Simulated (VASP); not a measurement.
## RbSrCl$_{3}$ in VASP 6.6.1, single-point calculation

INCAR

```
EDIFF = 1E-7
IBRION = -1
ISMEAR = -1
PREC = Accurate
NELM = 64
ENCUT = 520
LREAL = .FALSE.
GGA = PE
ALGO = Damped
LASPH = .TRUE.
NBANDS = 28
TIME = 8
ISIF = 2
NSW = 0
LWAVE = .FALSE.
LCHARG = .FALSE.
SIGMA = 0.02
```

KPOINTS

```
KPOINTS created by Atomic Simulation Environment
0
Gamma
4 4 4
0 0 0
```

POSCAR

```
Rb Sr Cl
 1.0000000000000000
     5.6458082037693327   -0.0000000000000000    0.0000000000000000
    -0.0000000000000000    5.6458082037693327    0.0000000000000000
     0.0000000000000000    0.0000000000000000    5.6458082037693327
 Rb  Sr  Cl
   1   1   3
Cartesian
 -0.0000000000000000  0.0000000000000000 -0.0000000000000000
  2.8229041018846663  2.8229041018846663  2.8229041018846663
  2.8229041018846663  2.8229041018846663  0.0000000000000000
  2.8229041018846663 -0.0000000000000000  2.8229041018846663
 -0.0000000000000000  2.8229041018846663  2.8229041018846663
```

The recommended PBE PAW datasets give the neutral cell 40 valence electrons.

Command

```
mpirun -np 1 vasp_std
```

OSZICAR

```
N       E                     dE             d eps       ncg     rms           ort
DAV:   1     0.476319662718E+03    0.47632E+03   -0.16418E+04   280   0.128E+03
DAV:   2     0.114489764872E+03   -0.36183E+03   -0.34660E+03   280   0.327E+02
DAV:   3     0.171315051057E+02   -0.97358E+02   -0.92997E+02   280   0.163E+02
DAV:   4    -0.929670625418E+01   -0.26428E+02   -0.26151E+02   280   0.939E+01
DAV:   5    -0.169136907568E+02   -0.76170E+01   -0.75415E+01   280   0.425E+01
SDA:   6    -0.160556903659E+02    0.85800E+00   -0.57727E+02   280   0.722E+01   0.000E+00
DMP:   7     0.176830184288E+03    0.19289E+03   -0.47408E+04   280   0.578E+03  -0.430E+02
DMP:   8     0.126049094294E+04    0.10837E+04   -0.28987E+05   280   0.357E+04  -0.163E+03
DMP:   9     0.133137643307E+04    0.70885E+02   -0.39899E+05   280   0.491E+04  -0.230E+03
DMP:  10     0.214388802590E+04    0.81251E+03   -0.49448E+05   280   0.610E+04  -0.232E+03
...
DMP:  56     0.706006802424E+03   -0.17552E+02   -0.14579E+04   280   0.145E+03  -0.113E+03
DMP:  57     0.592105750001E+03   -0.11390E+03   -0.10521E+04   280   0.102E+03  -0.876E+02
DMP:  58     0.540480060293E+03   -0.51626E+02   -0.98301E+03   280   0.975E+02  -0.760E+02
DMP:  59     0.505526287435E+03   -0.34954E+02   -0.83468E+03   280   0.836E+02  -0.622E+02
DMP:  60     0.461500329191E+03   -0.44026E+02   -0.80705E+03   280   0.822E+02  -0.561E+02
DMP:  61     0.431142558918E+03   -0.30358E+02   -0.63475E+03   280   0.641E+02  -0.458E+02
DMP:  62     0.418830819019E+03   -0.12312E+02   -0.72195E+03   280   0.760E+02  -0.426E+02
DMP:  63     0.382503761407E+03   -0.36327E+02   -0.53489E+03   280   0.564E+02  -0.312E+02
DMP:  64     0.399447740817E+03    0.16944E+02   -0.68498E+03   280   0.734E+02  -0.367E+02
   1 F= 0.39944774E+03 E0= 0.39944774E+03  d E =0.000000E+00
```

Standard output (part)

```
POSCAR found type information on POSCAR RbSrCl
 POSCAR found :  3 types and       5 ions
 LDA part: xc-table for (Slater+PW92), standard interpolation
 POSCAR, INCAR and KPOINTS ok, starting setup
 WAVECAR not read
 entering main loop
 final diagonalization occupied
|     The electronic self-consistency was not achieved in the given           |
|     number of steps (NELM). The forces and other quantities evaluated       |
|     might not be reliable so examine the results carefully. If you find     |
|     spurious results, we suggest increasing NELM, if you were close to      |
|     convergence or switching to a different ALGO or adjusting the           |
|     density mixing parameters otherwise.                                    |
```

It didn't converge.

The fault: damping step far too long.

The run took about 1.9 min on one core of a shared host (Intel Xeon Platinum 8488C) and held 0.32 GiB at most.
